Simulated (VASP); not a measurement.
OSZICAR of a VASP run on CdI2:

**OSZICAR**
```
       N       E                     dE             d eps       ncg     rms          rms(c)
DAV:   1     0.185796486521E+03    0.18580E+03   -0.78900E+03   646   0.911E+02
DAV:   2     0.111895817529E+02   -0.17461E+03   -0.17183E+03   868   0.216E+02
DAV:   3    -0.625097186256E+01   -0.17441E+02   -0.17393E+02   745   0.816E+01
DAV:   4    -0.668071964499E+01   -0.42975E+00   -0.42966E+00   993   0.121E+01
DAV:   5    -0.668444983899E+01   -0.37302E-02   -0.37301E-02   921   0.111E+00    0.653E+00
DAV:   6    -0.637055482597E+01    0.31390E+00   -0.77429E-01   750   0.971E+00    0.542E+00
DAV:   7    -0.634680176049E+01    0.23753E-01   -0.27850E-01   834   0.354E+00    0.162E+00
DAV:   8    -0.634332225956E+01    0.34795E-02   -0.43979E-02   769   0.244E+00    0.479E-01
DAV:   9    -0.634314919685E+01    0.17306E-03   -0.26262E-03   913   0.525E-01    0.164E-01
DAV:  10    -0.634321631999E+01   -0.67123E-04   -0.21515E-04   780   0.119E-01    0.564E-02
DAV:  11    -0.634327308922E+01   -0.56769E-04   -0.96380E-06   688   0.209E-02    0.113E-02
DAV:  12    -0.634332409344E+01   -0.51004E-04   -0.34841E-06   658   0.126E-02    0.597E-03
DAV:  13    -0.634335723960E+01   -0.33146E-04   -0.13719E-06   689   0.631E-03    0.218E-03
DAV:  14    -0.634340811217E+01   -0.50873E-04   -0.34123E-06   654   0.834E-03    0.151E-03
DAV:  15    -0.634342731330E+01   -0.19201E-04   -0.10076E-06   656   0.427E-03    0.177E-03
DAV:  16    -0.634343404972E+01   -0.67364E-05   -0.27479E-07   639   0.264E-03
   1 F= -.63434340E+01 E0= -.63434340E+01  d E =-.634343E+01
       N       E                     dE             d eps       ncg     rms          rms(c)
DAV:   1    -0.634533771446E+01   -0.19104E-02   -0.79906E-02   662   0.179E+00    0.131E-01
DAV:   2    -0.634523223874E+01    0.10548E-03   -0.31232E-03   729   0.346E-01    0.786E-02
DAV:   3    -0.634507120171E+01    0.16104E-03   -0.13139E-04   874   0.954E-02    0.354E-02
DAV:   4    -0.634501644565E+01    0.54756E-04   -0.49309E-05   886   0.509E-02    0.109E-02
DAV:   5    -0.634501591346E+01    0.53220E-06   -0.42074E-06   691   0.166E-02
   2 F= -.63450159E+01 E0= -.63450159E+01  d E =-.158186E-02
       N       E                     dE             d eps       ncg     rms          rms(c)
DAV:   1    -0.634778659725E+01   -0.27702E-02   -0.40333E-01   665   0.403E+00    0.296E-01
DAV:   2    -0.634720404238E+01    0.58255E-03   -0.15785E-02   744   0.777E-01    0.176E-01
DAV:   3    -0.634640444960E+01    0.79959E-03   -0.66808E-04   887   0.215E-01    0.789E-02
DAV:   4    -0.634618019132E+01    0.22426E-03   -0.24954E-04   838   0.114E-01    0.244E-02
DAV:   5    -0.634619507930E+01   -0.14888E-04   -0.22049E-05   655   0.374E-02    0.153E-02
DAV:   6    -0.634625579607E+01   -0.60717E-04   -0.98366E-06   577   0.151E-02    0.469E-03
DAV:   7    -0.634630352181E+01   -0.47726E-04   -0.57227E-06   657   0.100E-02    0.306E-03
DAV:   8    -0.634639573975E+01   -0.92218E-04   -0.25013E-05   674   0.172E-02    0.104E-03
DAV:   9    -0.634640620519E+01   -0.10465E-04   -0.10295E-06   728   0.451E-03    0.721E-04
DAV:  10    -0.634641295506E+01   -0.67499E-05   -0.66099E-07   671   0.316E-03
   3 F= -.63464130E+01 E0= -.63464130E+01  d E =-.297891E-02
       N       E                     dE             d eps       ncg     rms          rms(c)
DAV:   1    -0.634643579023E+01   -0.29585E-04   -0.24212E-03   759   0.313E-01    0.230E-02
DAV:   2    -0.634643227005E+01    0.35202E-05   -0.90150E-05   870   0.581E-02    0.137E-02
DAV:   3    -0.634642770297E+01    0.45671E-05   -0.37233E-06   671   0.163E-02    0.640E-03
DAV:   4    -0.634642611621E+01    0.15868E-05   -0.20202E-06   699   0.108E-02
   4 F= -.63464261E+01 E0= -.63464261E+01  d E =-.299207E-02
```

### Question
Which electronic solver shows in the log?

### Answer
It is blocked Davidson (ALGO = Normal, or the opening steps of other solvers). The INCAR had ALGO = Normal.

### Question
Can the final energy be trusted as converged?

### Answer
Self-consistency was reached. It stopped with EDIFF = 1E-5, NELM = 100, NSW = 50 and EDIFFG = -0.03 after 4 ionic steps (PBEsol GGA, plane waves, VASP's PBE PAW potentials (set 64)).

The cell is a sheet with vacuum, built from CdI2 (1T layered).
